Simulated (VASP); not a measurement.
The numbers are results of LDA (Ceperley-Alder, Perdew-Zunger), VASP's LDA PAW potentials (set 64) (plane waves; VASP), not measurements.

The input files of a VASP run:

KPOINTS:
```
Automatic mesh
0
Gamma
3 3 3
0 0 0
```

**INCAR**
```
ISIF = 2   # forces and stress, cell fixed
PREC = Accurate
ISMEAR = 0
NELM = 100
SYSTEM = NbTl3Se4
LMAXMIX = 4
SIGMA = 0.01
LASPH = .True.   # aspherical one-centre terms
ENCUT = 300   # plane-wave cut-off (eV)
EDIFF = 1E-6   # SCF stop (eV)
LWAVE = .False.
LCHARG = .False.
ALGO = Normal
LREAL = .False.
```

### POSCAR
```
NbTl3Se4
1
   -3.9787550000     3.9787550000     3.9787550000
    3.9787550000    -3.9787550000     3.9787550000
    3.9787550000     3.9787550000    -3.9787550000
Nb Tl Se
1 3 4
Direct
  0.0000000000   0.0000000000   0.0000000000
  0.5000000000   0.5000000000   0.0000000000
  0.0000000000   0.5000000000   0.5000000000
  0.5000000000   0.0000000000   0.5000000000
  0.6497000000   0.6497000000   0.6497000000
  0.3503000000   0.0000000000   0.0000000000
  0.0000000000   0.0000000000   0.3503000000
  0.0000000000   0.3503000000   0.0000000000
```

POTCAR, in this order: Nb_sv Tl_d Se (LDA.64 set). Program: vasp_std.

Output

### OUTCAR
```
 ion  position               nearest neighbor table
   1  0.000  0.000  0.000-   5 2.41   6 2.41   7 2.41   8 2.41
   2  0.500  0.500  0.000-   5 3.25   7 3.25   6 3.25   8 3.25   3 3.98   4 3.98   4 3.98   3 3.98
  LATTYP: Found a body centered cubic cell.
 ALAT       =     7.9575100000
 Subroutine PRICEL returns:
 Original cell was already a primitive cell.
 Subroutine GETGRP returns: Found 24 space group operations
The static configuration has the point symmetry T_d .
The dynamic configuration has the point symmetry T_d .
 Subroutine INISYM returns: Found 24 space group operations
 Subroutine IBZKPT returns following result:
 Found      4 irreducible k-points:

 Following reciprocal coordinates:
            Coordinates               Weight
  0.000000  0.000000  0.000000      1.000000
  0.333333  0.000000  0.000000     12.000000
  0.333333  0.333333  0.000000      8.000000
 -0.333333  0.333333  0.333333      6.000000
   k-points           NKPTS =      4   k-points in BZ     NKDIM =      4   number of bands    NBANDS=     45
   number of dos      NEDOS =    301   number of ions     NIONS =      8
   total plane-waves  NPLWV =  64000
   dimension x,y,z NGX =    40 NGY =   40 NGZ =   40
   dimension x,y,z NGXF=    80 NGYF=   80 NGZF=   80
...
```

File OSZICAR:
```
       N       E                     dE             d eps       ncg     rms          rms(c)
DAV:   1     0.365160959464E+03    0.36516E+03   -0.27667E+04   400   0.988E+02
DAV:   2    -0.133852884946E+02   -0.37855E+03   -0.36855E+03   472   0.289E+02
DAV:   3    -0.409849952737E+02   -0.27600E+02   -0.27318E+02   454   0.677E+01
DAV:   4    -0.425983022283E+02   -0.16133E+01   -0.16080E+01   592   0.172E+01
DAV:   5    -0.426185766274E+02   -0.20274E-01   -0.20268E-01   475   0.171E+00    0.105E+01
DAV:   6    -0.409472114836E+02    0.16714E+01   -0.10942E+01   552   0.123E+01    0.626E+00
DAV:   7    -0.403969992112E+02    0.55021E+00   -0.42728E+00   523   0.767E+00    0.403E+00
DAV:   8    -0.402895397803E+02    0.10746E+00   -0.47518E-01   454   0.281E+00    0.123E+00
DAV:   9    -0.402899275939E+02   -0.38781E-03   -0.55764E-02   499   0.917E-01    0.397E-01
DAV:  10    -0.402885620549E+02    0.13655E-02   -0.63525E-03   499   0.357E-01    0.137E-01
DAV:  11    -0.402886074827E+02   -0.45428E-04   -0.97503E-04   499   0.138E-01    0.407E-02
DAV:  12    -0.402885974704E+02    0.10012E-04   -0.69529E-05   483   0.352E-02    0.223E-02
DAV:  13    -0.402885972887E+02    0.18167E-06   -0.18932E-05   475   0.207E-02    0.664E-03
DAV:  14    -0.402885972972E+02   -0.84274E-08   -0.12275E-06   280   0.619E-03
   1 F= -.40288597E+02 E0= -.40288597E+02  d E =-.910941-160
```

OUTCAR:
```
------------------------ aborting loop because EDIFF is reached ----------------------------------------
  FORCE on cell =-STRESS in cart. coord.  units (eV):
  Direction    XX          YY          ZZ          XY          YZ          ZX
  --------------------------------------------------------------------------------------
  Total       -5.3221449     -5.3221449     -5.3221449      0.0000000      0.0000000      0.0000000
  in kB      -33.8450916    -33.8450916    -33.8450916      0.0000000      0.0000000      0.0000000
  external PRESSURE =     -33.8450916 kB  Pullay stress =       0.0000000 kB
  volume of cell :      251.94
      direct lattice vectors                 reciprocal lattice vectors
    -3.978755000  3.978755000  3.978755000     0.000000000  0.125667451  0.125667451
     3.978755000 -3.978755000  3.978755000     0.125667451  0.000000000  0.125667451
     3.978755000  3.978755000 -3.978755000     0.125667451  0.125667451  0.000000000
 POSITION                                       TOTAL-FORCE (eV/Angst)
 -----------------------------------------------------------------------------------
      0.00000      0.00000      0.00000        -0.000000      0.000000      0.000000
      0.00000      0.00000      3.97876        -0.000000      0.000000     -0.000000
      3.97876      0.00000      0.00000         0.000000      0.000000      0.000000
      0.00000      3.97876      0.00000         0.000000      0.000000      0.000000
      2.58500      2.58500      2.58500         0.162784      0.162784      0.162784
     -1.39376      1.39376      1.39376         0.162784     -0.162784     -0.162784
      1.39376      1.39376     -1.39376        -0.162784     -0.162784      0.162784
      1.39376     -1.39376      1.39376        -0.162784      0.162784     -0.162784
 -----------------------------------------------------------------------------------
    total drift:                               -0.000010     -0.000010     -0.000013
  FREE ENERGIE OF THE ION-ELECTRON SYSTEM (eV)
  ---------------------------------------------------
  free  energy   TOTEN  =       -40.2885972972 eV

  energy  without entropy=      -40.2885972972  energy(sigma->0) =      -40.28859730
```
(Selected blocks of OUTCAR.)

At this cut-off the stress carries a Pulay error, which pulls relaxed volumes low.

The structure comes from a computed database's NbTl3Se4 entry (I-43m); how it stands against other phases isn't given here. The cell was not relaxed at this level. The run is one of a series of settings (GGA removed, POTCAR Nb_sv Tl_d Se (LDA.64 set) against the base run), some of them coarse on purpose.
